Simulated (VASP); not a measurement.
# Si (Fd-3m) in VASP: relaxation of cell and atoms with LDA

Aim: the relaxation of cell and atoms of Si with LDA.

All numbers are computed with VASP 6.6.1; they aren't measurements. Logs are shortened: lines on timing, memory, paths and dates and some standing lists are left out, and cuts for length are marked.

## Step 1: The cell of the first run

The structure is cubic, space group Fd-3m (No. 227). The conventional cell has a = 5.401 Å, b = 5.401 Å, c = 5.401 Å, α = 90.00°, β = 90.00°, γ = 90.00°. Within 3.1 Å of Si (site symmetry -43m) lie 4 Si at 2.34 Å.

## Step 2: Relaxation of cell and atoms, LDA

File INCAR:

```
ALGO = Normal
EDIFF = 1E-7
EDIFFG = -0.002
ENCUT = 500
GGA = CA
GGA_COMPAT = F
IBRION = 2
ISIF = 3
ISMEAR = 0
LASPH = T
LCHARG = F
LREAL = F
LWAVE = F
NELM = 120
NELMIN = 4
NSW = 100
PREC = Accurate
SIGMA = 0.02
```

File KPOINTS:

```
k-points
0
Gamma
  12 12 12
```

File POSCAR:

```
Si
1.0
    0.0000000000      2.7007329251      2.7007329251
    2.7007329251      0.0000000000      2.7007329251
    2.7007329251      2.7007329251      0.0000000000
Si
2
Direct
    0.0000000000      0.0000000000      0.0000000000
    0.2500000000      0.2500000000      0.2500000000
```

Potentials or basis: VASP PAW LDA potentials, release 64 (Si).

Launch:

```bash
$ cat potpaw_LDA.64/Si/POTCAR > POTCAR
$ mpirun -np 1 vasp_std > vasp.out
```

OUTCAR:

```text
EDIFF = 1E-7
   EDIFFG = -0.002
   ENCUT = 500
   GGA = CA
   IBRION = 2
   ISIF = 3
   ISMEAR = 0
   LASPH = T
   LREAL = F
   NELM = 120
   NELMIN = 4
   NSW = 100
   PREC = Accurate

 ion  position               nearest neighbor table
   1  0.000  0.000  0.000-   2 2.34   2 2.34   2 2.34   2 2.34
   2  0.250  0.250  0.250-   1 2.34   1 2.34   1 2.34   1 2.34

  LATTYP: Found a face centered cubic cell.
 ALAT       =     5.4014658502

  Lattice vectors:

 A1 = (   0.0000000000,   2.7007329251,   2.7007329251)
 A2 = (   2.7007329251,   0.0000000000,   2.7007329251)
 A3 = (   2.7007329251,   2.7007329251,   0.0000000000)

Analysis of symmetry for initial positions (statically):
=====================================================================
 Subroutine PRICEL returns:
 Original cell was already a primitive cell.

 Routine SETGRP: Setting up the symmetry group for a
 face centered cubic supercell.

 Subroutine GETGRP returns: Found 48 space group operations
 (whereof 24 operations were pure point group operations)
 out of a pool of 48 trial point group operations.

The static configuration has the point symmetry T_d .
 The point group associated with its full space group is O_h .

Analysis of symmetry for dynamics (positions and initial velocities):
=====================================================================
 Subroutine PRICEL returns:
 Original cell was already a primitive cell.

 Routine SETGRP: Setting up the symmetry group for a
 face centered cubic supercell.

 Subroutine GETGRP returns: Found 48 space group operations
 (whereof 24 operations were pure point group operations)
 out of a pool of 48 trial point group operations.

The dynamic configuration has the point symmetry T_d .
 The point group associated with its full space group is O_h .

 Subroutine INISYM returns: Found 48 space group operations
 (whereof 24 operations are pure point group operations),
 and found     1 'primitive' translations

----------------------------------------------------------------------------------------

                                     Primitive cell

  volume of cell :      39.3981

  direct lattice vectors                    reciprocal lattice vectors
     0.000000000  2.700732925  2.700732925    -0.185134930  0.185134930  0.185134930
     2.700732925  0.000000000  2.700732925     0.185134930 -0.185134930  0.185134930
     2.700732925  2.700732925  0.000000000     0.185134930  0.185134930 -0.185134930

  length of vectors
     3.819413131  3.819413131  3.819413131     0.320663104  0.320663104  0.320663104

[... 97 lines left out ...]
   IALGO  =     38    algorithm
   IMIX   =      4    mixing-type and parameters
     AMIX     =   0.40;   BMIX     =  1.00
     AMIX_MAG =   1.60;   BMIX_MAG =  1.00
  volume/ion in A,a.u.               =      19.70       132.94
  Fermi-wavevector in a.u.,A,eV,Ry     =   0.962232  1.818355 12.597507  0.925891
  Thomas-Fermi vector in A             =   2.091673
   LORBIT       =      0    0 simple, 1 ext, 2 COOP (PROOUT), +10 PAW based schemes
   GGA     = CA    functional components
   LHFCALC =     F    Hartree Fock is set to
   AEXX    =    0.0000 exact exchange contribution
   IVDW    =     0    specifies the selected vdW correction
   LEPSILON=     F    determine dielectric tensor
   LRPA    =     F    only Hartree local field effects (RPA)
 conjugate gradient relaxation of ions
 non-spin polarized calculation
 Gauss-broadening in eV      SIGMA  =   0.02
  energy-cutoff  :      500.00
  volume of cell :       39.40
 maximum number of plane-waves:      1018
   NGX = 13   NGY = 13   NGZ = 13

--------------------------------------- Ionic step        1  -------------------------------------------

 number of electron       8.0000001 magnetization

 Free energy of the ion-electron system (eV)
  ---------------------------------------------------
  ext. energy  EPLUGINS =         0.00000000
  ---------------------------------------------------
  free energy    TOTEN  =       -11.91969765 eV

  energy without entropy =      -11.91969765  energy(sigma->0) =      -11.91969765

------------------------ aborting loop because EDIFF is reached ----------------------------------------

  FORCE on cell =-STRESS in cart. coord.  units (eV):
  Direction    XX          YY          ZZ          XY          YZ          ZX
  --------------------------------------------------------------------------------------
  -------------------------------------------------------------------------------------
  Total        0.0178044      0.0178044      0.0178044      0.0000000      0.0000000     -0.0000000
  in kB        0.7240412      0.7240412      0.7240412      0.0000000      0.0000000     -0.0000000
  external PRESSURE =       0.7240412 kB  Pullay stress =       0.0000000 kB
[... 59 lines left out ...]
--------------------------------------- Ionic step        3  -------------------------------------------

 number of electron       8.0000001 magnetization

 Free energy of the ion-electron system (eV)
  ---------------------------------------------------
  ext. energy  EPLUGINS =         0.00000000
  ---------------------------------------------------
  free energy    TOTEN  =       -11.91970414 eV

  energy without entropy =      -11.91970414  energy(sigma->0) =      -11.91970414

 E-fermi :   6.0138     XC(G=0):  -9.6639

 val. band max:        5.9282715789   @ k =   0.0000   0.0000   0.0000
 cond. band min:       6.3711310867   @ k =   0.4167   0.4167   0.0000
 fundamental gap:      0.4428595078
 Fermi energy:         6.0138455672

 k-point     1 :       0.0000    0.0000    0.0000
  band No.  band energies     occupation
      1      -6.1350      2.00000
      2       5.9283      2.00000
      3       5.9283      2.00000
      4       5.9283      2.00000
      5       8.4590      0.00000
      6       8.4590      0.00000
      7       8.4590      0.00000
      8       9.3151      0.00000
[... 243 lines left out ...]
 k-point    24 :      -0.4167    0.1667    0.0000
  band No.  band energies     occupation
      1      -3.4818      2.00000
      2      -0.9145      2.00000
      3       2.8840      2.00000
      4       4.3162      2.00000
      5       8.0365      0.00000
      6       9.9460      0.00000
      7      10.2852      0.00000
      8      13.8599      0.00000

 [... further k-points ...]

------------------------ aborting loop because EDIFF is reached ----------------------------------------

  FORCE on cell =-STRESS in cart. coord.  units (eV):
  Direction    XX          YY          ZZ          XY          YZ          ZX
  --------------------------------------------------------------------------------------
  -------------------------------------------------------------------------------------
  Total       -0.0002189     -0.0002189     -0.0002189      0.0000000     -0.0000000      0.0000000
  in kB       -0.0088947     -0.0088947     -0.0088947      0.0000000     -0.0000000      0.0000000
  external PRESSURE =      -0.0088947 kB  Pullay stress =       0.0000000 kB
[... 17 lines left out ...]
  FREE ENERGIE OF THE ION-ELECTRON SYSTEM (eV)
  ---------------------------------------------------
  free  energy   TOTEN  =       -11.9197041408 eV

  energy  without entropy=      -11.9197041408  energy(sigma->0) =      -11.91970414

 reached required accuracy - stopping structural energy minimisation
```

OSZICAR:

```text
N       E                     dE             d eps       ncg     rms          rms(c)
DAV:   1     0.599218293394E+01    0.59922E+01   -0.32897E+03  1152   0.751E+02
DAV:   2    -0.119278441689E+02   -0.17920E+02   -0.16930E+02  1792   0.823E+01
DAV:   3    -0.121901760868E+02   -0.26233E+00   -0.26233E+00  1440   0.124E+01
[... 15 lines left out ...]
       N       E                     dE             d eps       ncg     rms          rms(c)
DAV:   1    -0.119197061135E+02   -0.55523E-05   -0.66680E-05  1376   0.467E-02    0.750E-03
DAV:   2    -0.119197047699E+02    0.13436E-05   -0.13502E-06  1512   0.792E-03    0.475E-03
DAV:   3    -0.119197041428E+02    0.62713E-06   -0.15151E-06  1416   0.618E-03    0.119E-03
DAV:   4    -0.119197041408E+02    0.19658E-08   -0.13302E-08   696   0.109E-03
   3 F= -.11919704E+02 E0= -.11919704E+02  d E =-.649356E-05
```

CONTCAR:

```text
Si
   1.00000000000000
    -0.0000000000000000    2.7014023266114537    2.7014023266114537
     2.7014023266114537    0.0000000000000000    2.7014023266114537
     2.7014023266114537    2.7014023266114537   -0.0000000000000000
  Si
     2
Direct
     0.0000000000000000    0.0000000000000000    0.0000000000000000
     0.2500000000000000    0.2500000000000000    0.2500000000000000

  0.00000000E+00  0.00000000E+00  0.00000000E+00
  0.00000000E+00  0.00000000E+00  0.00000000E+00
```

It took 33 s on 1 thread of Intel Xeon (Emerald Rapids), shared host; peak memory 0.14 GiB.

What came out:

```
Free energy                           : -11.9197 eV
Relaxed volume                        : 19.71 Å³/atom
Relaxed cell                          : a = 3.820 Å, b = 3.820 Å, c = 3.820 Å, α = 60.00°, β = 60.00°, γ = 60.00°
Space group after relaxing (to 0.1 Å) : Fd-3m (No. 227)
Energy gained by relaxing             : 0.0 meV/atom
Ionic steps                           : 3
Pressure after relaxing               : 0.0 GPa
Band gap on the k mesh                : 0.44 eV (least direct gap 2.53 eV)
```

Final structure:
```xyz
2
Lattice="0.0000 2.7014 2.7014 2.7014 0.0000 2.7014 2.7014 2.7014 0.0000" Properties=species:S:1:pos:R:3 pbc="T T T"
Si    0.0000    0.0000    0.0000
Si    1.3507    1.3507    1.3507
```

A k mesh can miss the band edges.
